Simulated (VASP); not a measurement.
Computed with PBE GGA, VASP's PBE PAW potentials (set 64) (plane waves; VASP).

A VASP calculation is set up with these files.

File POSCAR:
```
PtAl2
4.2022840
  0.0000000000   0.7071068458   0.7071068458
  0.7071068458   0.0000000000   0.7071068458
  0.7071068458   0.7071068458   0.0000000000
Al Pt
2 1
direct
  0.2500000000   0.2500000000   0.2500000000
  0.7500000000   0.7500000000   0.7500000000
  0.0000000000   0.0000000000   0.0000000000
```

INCAR:
```
SYSTEM  =  PtAl2
PREC  =  Accurate; ENCUT  =  520; LREAL  =  .FALSE.
LASPH  =  .TRUE.; ICHARG  =  11
EDIFF  =  1E-7; NELM  =  100; ALGO  =  Normal
LMAXMIX  =  6
ISMEAR  =  0; SIGMA  =  0.05
GGA  =  PE
LWAVE  =  .FALSE.; LCHARG  =  .FALSE.; LORBIT  =  11
```

### KPOINTS
```
k-points along high-symmetry lines
15
Line-mode
Reciprocal
  0.000000   0.000000   0.000000 ! GAMMA
  0.500000   0.000000   0.500000 ! X

  0.500000   0.000000   0.500000 ! X
  0.625000   0.250000   0.625000 ! U

  0.375000   0.375000   0.750000 ! K
  0.000000   0.000000   0.000000 ! GAMMA

  0.000000   0.000000   0.000000 ! GAMMA
  0.500000   0.500000   0.500000 ! L

  0.500000   0.500000   0.500000 ! L
  0.500000   0.250000   0.750000 ! W

  0.500000   0.250000   0.750000 ! W
  0.500000   0.000000   0.500000 ! X
```

POTCAR, in this order: Al Pt (PBE.64 set). Program: vasp_std. Read from the step before: CHGCAR.

Output of the run:

**OSZICAR**
```
       N       E                     dE             d eps       ncg     rms          rms(c)
DAV:   1     0.546765785080E+02    0.54677E+02   -0.67718E+03  2176   0.113E+03
DAV:   2    -0.148326403463E+02   -0.69509E+02   -0.61000E+02  2552   0.188E+02
DAV:   3    -0.166668400043E+02   -0.18342E+01   -0.18159E+01  2752   0.311E+01
DAV:   4    -0.166833746186E+02   -0.16535E-01   -0.16531E-01  2608   0.338E+00
DAV:   5    -0.166836742286E+02   -0.29961E-03   -0.29959E-03  2720   0.472E-01
DAV:   6    -0.166836821346E+02   -0.79060E-05   -0.79067E-05  2652   0.750E-02
DAV:   7    -0.166836823835E+02   -0.24888E-06   -0.24942E-06  2740   0.137E-02
DAV:   8    -0.166836823911E+02   -0.75279E-08   -0.69432E-08  2128   0.236E-03
   1 F= -.16683682E+02 E0= -.16682995E+02  d E =-.137496E-02
```

### OUTCAR
```
 val. band max:        8.1739365569   @ k =   0.5000   0.4464   0.5536

 cond. band min:       8.2172338954   @ k =   0.2500   0.0000   0.2500



 k-point     1 :       0.0000    0.0000    0.0000
  band No.  band energies     occupation
      1      -2.4071      2.00000
      2       2.7372      2.00000
      3       2.7372      2.00000
      4       2.7372      2.00000
      5       4.0742      2.00000
      6       4.0742      2.00000
      7      10.5338      0.00000
      8      11.5142      0.00000
      9      11.5142      0.00000
     10      11.5142      0.00000
     11      13.0195      0.00000
     12      13.0195      0.00000

 k-point     2 :       0.0357    0.0000    0.0357
  band No.  band energies     occupation
      1      -2.3839      2.00000
      2       2.7216      2.00000
      3       2.7458      2.00000
      4       2.7458      2.00000
      5       4.0624      2.00000
      6       4.0798      2.00000
      7      10.5373      0.00000
      8      11.2859      0.00000
      9      11.2859      0.00000
     10      11.3928      0.00000
     11      13.0665      0.00000
     12      13.2605      0.00000

 k-point     3 :       0.0714    0.0000    0.0714
  band No.  band energies     occupation
      1      -2.3143      2.00000
      2       2.6760      2.00000
      3       2.7716      2.00000
      4       2.7716      2.00000
      5       4.0273      2.00000
      6       4.0963      2.00000
      7      10.5471      0.00000
      8      10.8129      0.00000
      9      10.8129      0.00000
     10      11.0536      0.00000
     11      13.2045      0.00000
     12      13.3411      0.00000

 k-point     4 :       0.1071    0.0000    0.1071
  band No.  band energies     occupation
      1      -2.1986      2.00000
      2       2.6043      2.00000
      3       2.8146      2.00000
      4       2.8146      2.00000
      5       3.9701      2.00000
      6       4.1231      2.00000
      7      10.2797      0.00000
...
```

The density is held fixed in this step, so its total energy and stress have no physical meaning. Unless said otherwise, spin-orbit coupling is left out, though it shifts the bands of the heavy elements here.

The compound is PtAl2 in the fluorite structure. It was relaxed first. It is a metal: the "val. band max" and "cond. band min" in the output are only the sampled levels just below and above the Fermi level, not the edges of a gap.
